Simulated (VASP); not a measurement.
All values below come from PBE GGA with D3 dispersion (Becke-Johnson damping), VASP's PBE PAW potentials (set 64) (plane waves; VASP 6.6.1).

VASP ran on this input.

File KPOINTS_OPT:
```
k-points along high-symmetry lines
15
Line-mode
Reciprocal
  0.000000   0.000000   0.000000 ! GAMMA
  0.500000   0.000000   0.000000 ! M

  0.500000   0.000000   0.000000 ! M
  0.333333   0.333333   0.000000 ! K

  0.333333   0.333333   0.000000 ! K
  0.000000   0.000000   0.000000 ! GAMMA
```

POSCAR:
```
MoTe2 bilayer
1
    3.5039641015    -0.0000000000     0.0000000000
   -1.7519820507     3.0345219520     0.0000000000
   -0.0000000000    -0.0000000000    26.8255350184
Te Mo
4 2
Direct
  0.3333330000   0.6666670000   0.4405594338
  0.3333330000   0.6666670000   0.3050873976
  0.6666670000   0.3333330000   0.6949126024
  0.6666670000   0.3333330000   0.5594405662
  0.6666670000   0.3333330000   0.3728026154
  0.3333330000   0.6666670000   0.6271973846
```

### INCAR
```
SYSTEM = MoTe2 bilayer
PREC = Accurate; ENCUT = 400; LREAL = .FALSE.
LASPH = .TRUE.; ISYM = 0
EDIFF = 1E-6; NELM = 100; ALGO = Normal
LMAXMIX = 4
ISMEAR = 0; SIGMA = 0.05
GGA = PE; IVDW = 12
ISIF = 2
LWAVE = .FALSE.; LCHARG = .FALSE.; LORBIT = 11
LVHAR = .TRUE.
DIPOL = 0.5 0.5 0.5
LDIPOL = .TRUE.; IDIPOL = 3; EFIELD = 0.1
```

### KPOINTS
```
Regular mesh
0
gamma
 12 12 1
0 0 0
```

POTCAR, in this order: Te Mo_sv (PBE.64 set). Program: vasp_std.

The resulting files:

OUTCAR:
```
 ion  position               nearest neighbor table
   1  0.333  0.667  0.441-   5 2.72   5 2.72   5 2.72   2 3.63
   2  0.333  0.667  0.305-   5 2.72   5 2.72   5 2.72   1 3.63
   3  0.667  0.333  0.695-   6 2.72   6 2.72   6 2.72   4 3.63
   4  0.667  0.333  0.559-   6 2.72   6 2.72   6 2.72   3 3.63
   5  0.667  0.333  0.373-   2 2.72   2 2.72   2 2.72   1 2.72   1 2.72   1 2.72
   6  0.333  0.667  0.627-   3 2.72   3 2.72   3 2.72   4 2.72   4 2.72   4 2.72
 Subroutine IBZKPT returns following result:
 Found     74 irreducible k-points:

 Following reciprocal coordinates:
            Coordinates               Weight
  0.000000  0.000000  0.000000      1.000000
  0.083333  0.000000  0.000000      2.000000
  0.000000  0.083333  0.000000      2.000000
 -0.083333  0.083333  0.000000      2.000000
  0.166667  0.000000  0.000000      2.000000
  0.000000  0.166667  0.000000      2.000000
 -0.166667  0.166667  0.000000      2.000000
  0.250000 -0.000000  0.000000      2.000000
  0.000000  0.250000  0.000000      2.000000
 -0.250000  0.250000  0.000000      2.000000
  0.333333 -0.000000  0.000000      2.000000
  0.000000  0.333333  0.000000      2.000000
 -0.333333  0.333333  0.000000      2.000000
...
```

**OSZICAR**
```
       N       E                     dE             d eps       ncg     rms          rms(c)
DAV:   1     0.338977066738E+03    0.33898E+03   -0.23670E+04  6004   0.113E+03
DAV:   2    -0.134649295635E+02   -0.35244E+03   -0.34595E+03  5969   0.279E+02
DAV:   3    -0.362559487918E+02   -0.22791E+02   -0.22378E+02  5616   0.625E+01
DAV:   4    -0.372802858484E+02   -0.10243E+01   -0.10189E+01  6774   0.123E+01
DAV:   5    -0.372980463394E+02   -0.17760E-01   -0.17744E-01  6083   0.190E+00    0.219E+01
DAV:   6    -0.364388000600E+02    0.85925E+00   -0.87579E+00  5999   0.155E+01    0.982E+00
DAV:   7    -0.364357074892E+02    0.30926E-02   -0.92521E+00  5677   0.123E+01    0.645E+00
DAV:   8    -0.359657717490E+02    0.46994E+00   -0.21820E+00  5720   0.676E+00    0.280E+00
DAV:   9    -0.359729660782E+02   -0.71943E-02   -0.29405E-01  6524   0.237E+00    0.128E+00
DAV:  10    -0.359659936653E+02    0.69724E-02   -0.41157E-02  6015   0.103E+00    0.658E-01
DAV:  11    -0.359656900300E+02    0.30364E-03   -0.10658E-02  6831   0.879E-01    0.250E-01
DAV:  12    -0.359648435623E+02    0.84647E-03   -0.71481E-03  6426   0.541E-01    0.187E-01
DAV:  13    -0.359648932429E+02   -0.49681E-04   -0.69608E-04  5301   0.116E-01    0.122E-01
DAV:  14    -0.359648651634E+02    0.28079E-04   -0.70404E-05  6204   0.490E-02    0.103E-01
DAV:  15    -0.359648155123E+02    0.49651E-04   -0.17314E-04  5305   0.457E-02    0.355E-02
DAV:  16    -0.359648406604E+02   -0.25148E-04   -0.74826E-05  5661   0.303E-02    0.247E-02
DAV:  17    -0.359648693679E+02   -0.28707E-04   -0.15713E-05  4845   0.176E-02    0.210E-02
DAV:  18    -0.359649137127E+02   -0.44345E-04   -0.53503E-06  5203   0.115E-02    0.972E-03
DAV:  19    -0.359649911634E+02   -0.77451E-04   -0.23406E-05  4507   0.137E-02    0.148E-02
DAV:  20    -0.359650029126E+02   -0.11749E-04   -0.16562E-06  4196   0.545E-03    0.138E-02
DAV:  21    -0.359650144013E+02   -0.11489E-04   -0.10228E-06  4086   0.424E-03    0.843E-03
DAV:  22    -0.359650318971E+02   -0.17496E-04   -0.23564E-06  3996   0.398E-03    0.311E-03
DAV:  23    -0.359650351747E+02   -0.32775E-05   -0.14360E-07  3232   0.164E-03    0.289E-03
DAV:  24    -0.359650449560E+02   -0.97813E-05   -0.17211E-07  3044   0.184E-03    0.864E-04
DAV:  25    -0.359650498519E+02   -0.48960E-05   -0.57226E-07  3412   0.151E-03    0.115E-03
DAV:  26    -0.359650519555E+02   -0.21036E-05   -0.56511E-08  2679   0.923E-04    0.112E-03
DAV:  27    -0.359650561416E+02   -0.41861E-05   -0.17935E-07  2962   0.924E-04    0.584E-04
DAV:  28    -0.359650572277E+02   -0.10861E-05   -0.29521E-08  2637   0.479E-04    0.489E-04
DAV:  29    -0.359650576482E+02   -0.42045E-06   -0.17114E-08  2637   0.344E-04
   1 F= -.38815897E+02 E0= -.38815897E+02  d E =-.161620E-20
       N       E                     dE             ncg
```

File OUTCAR:
```
------------------------ aborting loop because EDIFF is reached ----------------------------------------
 Edisp (eV)   -2.85084
  FORCE on cell =-STRESS in cart. coord.  units (eV):
  Direction    XX          YY          ZZ          XY          YZ          ZX
  --------------------------------------------------------------------------------------
  Total      -0.38263    -0.38258    -0.19347     0.00005     0.00000    -0.00000
  in kB      -2.14930    -2.14899    -1.08676     0.00027     0.00000    -0.00001
  external pressure =       -1.80 kB  Pullay stress =        0.00 kB
  volume of cell :      285.23
      direct lattice vectors                 reciprocal lattice vectors
     3.503964101  0.000000000  0.000000000     0.285391052  0.164770599  0.000000000
    -1.751982051  3.034521952  0.000000000     0.000000000  0.329541198  0.000000000
     0.000000000  0.000000000 26.825535018     0.000000000  0.000000000  0.037277914
 POSITION                                       TOTAL-FORCE (eV/Angst)
 -----------------------------------------------------------------------------------
     -0.00000      2.02302     11.81824         0.000024     -0.000014     -0.017829
     -0.00000      2.02302      8.18413         0.000025     -0.000014     -0.000910
      1.75198      1.01151     18.64140        -0.000025      0.000014     -0.014478
      1.75198      1.01151     15.00729        -0.000024      0.000014      0.003060
      1.75198      1.01151     10.00063        -0.000049      0.000028      0.001679
     -0.00000      2.02302     16.82491         0.000049     -0.000028      0.028479
 -----------------------------------------------------------------------------------
    total drift:                                0.000000      0.000000     -0.000014
  FREE ENERGIE OF THE ION-ELECTRON SYSTEM (eV)
  ---------------------------------------------------
  free  energy   TOTEN  =       -38.8158965198 eV

  energy  without entropy=      -38.8158965198  energy(sigma->0) =      -38.81589652

 total charge

# of ion       s       p       d       tot
------------------------------------------
    1        1.387   1.977   0.066   3.430
    2        1.385   1.981   0.062   3.428
    3        1.383   1.984   0.062   3.429
    4        1.388   1.975   0.066   3.429
    5        2.254   6.148   3.987  12.388
    6        2.254   6.148   3.987  12.388
--------------------------------------------------
tot         10.050  20.213   8.229  38.492
```
(Selected blocks of OUTCAR.)

The cell holds a wide vacuum, so values per volume refer to the whole cell. The sign of EFIELD follows VASP, where electrons move along the field's direction.

The cell is a sheet with vacuum, built from a generated structure.
